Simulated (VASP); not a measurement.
Level of theory: PW91 GGA, VASP's PBE PAW potentials (set 64) (plane waves; VASP 6.6.1).

Input for VASP

POSCAR:
```
MnAs
1
    1.8232418433    -3.1579470349    -0.0000000000
    1.8232418433     3.1579470349     0.0000000000
    0.0000000000     0.0000000000     5.4862762917
Mn As
2 2
Direct
  0.0000000000   0.0000000000   0.5000000000
  0.0000000000   0.0000000000   1.0000000000
  0.3333330000   0.6666670000   0.2500000000
  0.6666670000   0.3333330000   0.7500000000
```

### INCAR
```
SYSTEM = MnAs
PREC = Accurate; ENCUT = 520; LREAL = F
LASPH = T; ICHARG = 11
EDIFF = 1E-7; NELM = 100; ALGO = Normal
LMAXMIX = 4
ISMEAR = 0; SIGMA = 0.05
GGA = 91
MAGMOM = 2*2.8 2*-0.1
ISPIN = 2
LWAVE = F; LCHARG = F; LORBIT = 11
```

KPOINTS:
```
k-points along high-symmetry lines
10
Line-mode
Reciprocal
  0.000000   0.000000   0.000000 ! GAMMA
  0.000000   0.500000   0.000000 ! M

  0.000000   0.500000   0.000000 ! M
 -0.333333   0.666667   0.000000 ! K

 -0.333333   0.666667   0.000000 ! K
  0.000000   0.000000   0.000000 ! GAMMA

  0.000000   0.000000   0.000000 ! GAMMA
  0.000000   0.000000   0.500000 ! A

  0.000000   0.000000   0.500000 ! A
  0.000000   0.500000   0.500000 ! L

  0.000000   0.500000   0.500000 ! L
 -0.333333   0.666667   0.500000 ! H

 -0.333333   0.666667   0.500000 ! H
  0.000000   0.000000   0.500000 ! A

  0.000000   0.500000   0.500000 ! L
  0.000000   0.500000   0.000000 ! M

 -0.333333   0.666667   0.500000 ! H
 -0.333333   0.666667   0.000000 ! K
```

POTCAR, in this order: Mn_pv As (PBE.64 set). Program: vasp_std. Read from the step before: CHGCAR.

What VASP printed:

**OUTCAR**
```
 ion  position               nearest neighbor table
   1  0.000  0.000  0.500-   3 2.51   4 2.51   4 2.51   3 2.51   4 2.51   3 2.51   2 2.74   2 2.74
  LATTYP: Found a hexagonal cell.
 ALAT       =     3.6464832777
 C/A-ratio  =     1.5045389966
 Subroutine PRICEL returns:
 Original cell was already a primitive cell.
 Subroutine GETGRP returns: Found 24 space group operations
The static configuration has the point symmetry D_3d.
 The point group associated with its full space group is D_6h.
The dynamic configuration has the point symmetry D_3d.
The overall configuration has the point symmetry D_3d.
 Subroutine INISYM returns: Found 24 space group operations
   k-points           NKPTS =     90   k-points in BZ     NKDIM =     90   number of bands    NBANDS=     25
   number of dos      NEDOS =    301   number of ions     NIONS =      4
   total plane-waves  NPLWV =  32928
   dimension x,y,z NGX =    28 NGY =   28 NGZ =   42
   dimension x,y,z NGXF=    56 NGYF=   56 NGZF=   84
   ions per type =               2   2
   PREC   = accura    normal or accurate (medium, high low for compatibility)
   ISTART =      0    job   : 0-new  1-cont  2-samecut
   ICHARG =     11    charge: 1-file 2-atom 10-const
   ISPIN  =      2    spin polarized calculation?
   LNONCOLLINEAR =      F non collinear calculations
   LSORBIT =      F    spin-orbit coupling
...
```

OSZICAR:
```
       N       E                     dE             d eps       ncg     rms          rms(c)
DAV:   1     0.332427706310E+03    0.33243E+03   -0.20329E+04  9456   0.157E+03
DAV:   2    -0.103517965848E+02   -0.34278E+03   -0.33186E+03  9288   0.430E+02
DAV:   3    -0.273255484979E+02   -0.16974E+02   -0.16424E+02 10622   0.104E+02
DAV:   4    -0.276609241643E+02   -0.33538E+00   -0.33404E+00  9534   0.137E+01
DAV:   5    -0.276656819018E+02   -0.47577E-02   -0.47571E-02 10181   0.185E+00
DAV:   6    -0.276658328940E+02   -0.15099E-03   -0.15099E-03  9562   0.320E-01
DAV:   7    -0.276658395878E+02   -0.66938E-05   -0.66941E-05 10248   0.644E-02
DAV:   8    -0.276658399289E+02   -0.34115E-06   -0.34000E-06  9334   0.141E-02
DAV:   9    -0.276658399467E+02   -0.17720E-07   -0.18471E-07  6845   0.319E-03
   1 F= -.27665840E+02 E0= -.27663412E+02  d E =-.485522E-02  mag=     5.2914
```

File OUTCAR:
```



 magnetization (x)

# of ion       s       p       d       tot
------------------------------------------
    1        0.030   0.019   2.630   2.679
    2        0.030   0.019   2.630   2.679
    3        0.007  -0.098   0.006  -0.085
    4        0.007  -0.098   0.006  -0.085
--------------------------------------------------
tot          0.074  -0.158   5.271   5.188
```
(Selected blocks of OUTCAR.)

**OUTCAR**
```
 val. band max:        7.4886612451   @ k =   0.0000   0.5000   0.0556

 cond. band min:       7.4948813389   @ k =  -0.0370   0.5185   0.0000



 spin component 1

 k-point     1 :       0.0000    0.0000    0.0000
  band No.  band energies     occupation
      1     -41.9767      1.00000
      2     -41.9767      1.00000
      3     -41.9619      1.00000
      4     -41.9619      1.00000
      5     -41.8163      1.00000
      6     -41.6696      1.00000
      7      -6.1392      1.00000
      8      -3.2498      1.00000
      9       0.7796      1.00000
     10       3.2178      1.00000
     11       3.2178      1.00000
     12       4.1274      1.00000
     13       4.7474      1.00000
     14       4.7474      1.00000
     15       5.0357      1.00000
     16       5.0357      1.00000
     17       6.0776      1.00000
     18       6.0776      1.00000
     19       7.5970      0.00125
     20       8.0799      0.00000
     21       8.0799      0.00000
     22       9.2592      0.00000
     23      10.7549      0.00000
     24      10.7549      0.00000
     25      11.4351      0.00000

 k-point     2 :       0.0000    0.0556    0.0000
  band No.  band energies     occupation
      1     -41.9770      1.00000
      2     -41.9768      1.00000
      3     -41.9621      1.00000
      4     -41.9619      1.00000
      5     -41.8163      1.00000
      6     -41.6695      1.00000
      7      -6.0993      1.00000
      8      -3.2445      1.00000
      9       0.8271      1.00000
     10       3.2078      1.00000
     11       3.2293      1.00000
     12       4.1178      1.00000
     13       4.7053      1.00000
     14       4.7246      1.00000
     15       4.9906      1.00000
     16       5.0518      1.00000
     17       6.0586      1.00000
     18       6.0761      1.00000
     19       7.5871      0.00305
     20       7.8413      0.00000
     21       8.0234      0.00000
     22       9.3235      0.00000
...
```

The density is held fixed in this step, so its total energy and stress have no physical meaning.

The compound is MnAs in the NiAs type structure. It was relaxed first, which changed the volume by -8 %.
